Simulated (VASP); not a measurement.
Method: PBE GGA, VASP's PBE PAW potentials (set 64) (plane waves; VASP).

VASP ran on this input.

**KPOINTS**
```
Automatic mesh
0
Gamma
6 6 6
0 0 0
```

### POSCAR
```
NaI
1
    0.0000000000     3.2566474709     3.1589480468
    3.1589480468     0.0000000000     3.1589480468
    3.1589480468     3.2566474709     0.0000000000
Na I
1 1
Direct
  0.0000000000   0.0000000000   0.0000000000
  0.5000000000   0.5000000000   0.5000000000
```

INCAR:
```
# general
SYSTEM   =  NaI
PREC     =  Accurate
ENCUT    =  480
LREAL    =  .FALSE.
LASPH    =  .TRUE.

# electronic loop
EDIFF    =  1E-7
NELM     =  100
ALGO     =  Normal
LMAXMIX  =  4

# smearing
ISMEAR   =  0
SIGMA    =  0.05

# functional
GGA      =  PE

# ions
ISIF     =  2

# output
LWAVE    =  .FALSE.
LCHARG   =  .FALSE.
```

POTCAR, in this order: Na_pv I (PBE.64 set). Program: vasp_std.

The run wrote:

OUTCAR:
```
 ion  position               nearest neighbor table
   1  0.000  0.000  0.000-   2 3.16   2 3.16   2 3.16   2 3.16
   2  0.500  0.500  0.500-   1 3.16   1 3.16   1 3.16   1 3.16
  LATTYP: Found a body centered tetragonal cell.
 ALAT       =     4.4674271706
 C/A-ratio  =     1.4579521261
 Subroutine PRICEL returns:
 Original cell was already a primitive cell.
 Subroutine GETGRP returns: Found 16 space group operations
The static configuration has the point symmetry D_4h.
The dynamic configuration has the point symmetry D_4h.
 Subroutine INISYM returns: Found 16 space group operations
 Subroutine IBZKPT returns following result:
 Found     30 irreducible k-points:

 Following reciprocal coordinates:
            Coordinates               Weight
  0.000000  0.000000  0.000000      1.000000
  0.166667  0.000000  0.000000      8.000000
  0.333333  0.000000 -0.000000      8.000000
  0.500000  0.000000  0.000000      4.000000
  0.166667  0.166667  0.000000      4.000000
  0.333333  0.166667  0.000000     16.000000
  0.500000  0.166667 -0.000000     16.000000
 -0.333333  0.166667 -0.000000     16.000000
...
```

### OSZICAR
```
       N       E                     dE             d eps       ncg     rms          rms(c)
DAV:   1     0.746858066320E+02    0.74686E+02   -0.67197E+03   668   0.109E+03
DAV:   2     0.129121378618E+00   -0.74557E+02   -0.70446E+02   737   0.223E+02
DAV:   3    -0.528074600881E+01   -0.54099E+01   -0.53870E+01   801   0.632E+01
DAV:   4    -0.542515234660E+01   -0.14441E+00   -0.14434E+00   774   0.115E+01
DAV:   5    -0.542923758770E+01   -0.40852E-02   -0.40851E-02   804   0.185E+00    0.168E+00
DAV:   6    -0.537273144646E+01    0.56506E-01   -0.79542E-02   750   0.192E+00    0.116E+00
DAV:   7    -0.536465418947E+01    0.80773E-02   -0.69232E-02   765   0.165E+00    0.585E-01
DAV:   8    -0.536653485788E+01   -0.18807E-02   -0.46862E-03   684   0.677E-01    0.146E-01
DAV:   9    -0.536650481346E+01    0.30044E-04   -0.13450E-04   741   0.131E-01    0.377E-02
DAV:  10    -0.536651974079E+01   -0.14927E-04   -0.36572E-05   768   0.774E-02    0.648E-03
DAV:  11    -0.536652020683E+01   -0.46604E-06   -0.40805E-06   717   0.244E-02    0.242E-03
DAV:  12    -0.536652045629E+01   -0.24946E-06   -0.53853E-07   723   0.603E-03    0.110E-03
DAV:  13    -0.536652048376E+01   -0.27466E-07   -0.91725E-09   504   0.107E-03
   1 F= -.53665205E+01 E0= -.53665205E+01  d E =-.175849E-13
```

OUTCAR:
```
------------------------ aborting loop because EDIFF is reached ----------------------------------------
  FORCE on cell =-STRESS in cart. coord.  units (eV):
  Direction    XX          YY          ZZ          XY          YZ          ZX
  --------------------------------------------------------------------------------------
  Total        0.6334173      0.2508691      0.6334173     -0.0000000     -0.0000000      0.0000000
  in kB       15.6140213      6.1840376     15.6140213     -0.0000000     -0.0000000      0.0000000
  external PRESSURE =      12.4706934 kB  Pullay stress =       0.0000000 kB
  volume of cell :       65.00
      direct lattice vectors                 reciprocal lattice vectors
     0.000000000  3.256647471  3.158948047    -0.158280539  0.153532123  0.158280539
     3.158948047  0.000000000  3.158948047     0.158280539 -0.153532123  0.158280539
     3.158948047  3.256647471  0.000000000     0.158280539  0.153532123 -0.158280539
  FREE ENERGIE OF THE ION-ELECTRON SYSTEM (eV)
  ---------------------------------------------------
  free  energy   TOTEN  =        -5.3665204838 eV

  energy  without entropy=       -5.3665204838  energy(sigma->0) =       -5.36652048
```
(Selected blocks of OUTCAR.)

The compound is NaI in the rock salt structure. This cell was strained or had an atom moved on purpose.
